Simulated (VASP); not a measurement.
Calculation: PBE GGA, VASP's PBE PAW potentials (set 64) (plane waves; VASP).

The input files of a VASP run:

POSCAR:
```
Mg(001) slab
1
    3.2102946657     0.0000000000     0.0000000000
   -1.6051473329     2.7801971881     0.0000000000
    0.0000000000     0.0000000000    24.9489766862
Mg
4
Direct
  0.6666670000   0.3333330000   0.3403476723
  0.6666670000   0.3333330000   0.5534228108
  0.3333330000   0.6666670000   0.4465771892
  0.3333330000   0.6666670000   0.6596523277
```

INCAR:
```
LVHAR = T
NELMIN = 4
SYSTEM = Mg(001) slab
LCHARG = F
SIGMA = 0.1
ALGO = Normal   ! blocked Davidson
LORBIT = 11
ENCUT = 400   ! plane-wave cut-off (eV)
LASPH = T   ! aspherical one-centre terms
LDIPOL = T
LWAVE = F
LREAL = F   ! projection in real space or not
ISMEAR = 1   ! Methfessel-Paxton
IDIPOL = 3
EDIFF = 1E-6
GGA = PE   ! PBE
DIPOL = 0.5 0.5 0.5
PREC = Normal
NELM = 100
```

**KPOINTS**
```
Automatic mesh
0
Gamma
10 10 1
0 0 0
```

POTCAR, in this order: Mg (PBE.64 set). Program: vasp_std. Read from the step before: WAVECAR.

What will the output report for the number of irreducible k-points (NKPTS), largest plane-wave count, number of space-group operations, FFT grid (NGX, NGY, NGZ)?

* **number of irreducible k-points (NKPTS)**: 14
* **largest plane-wave count**: 4076
* **number of space-group operations**: 12
* **FFT grid (NGX, NGY, NGZ)**: 16 × 16 × 126

The cell is a thin slab with vacuum, built from Mg (hcp): (001) face.
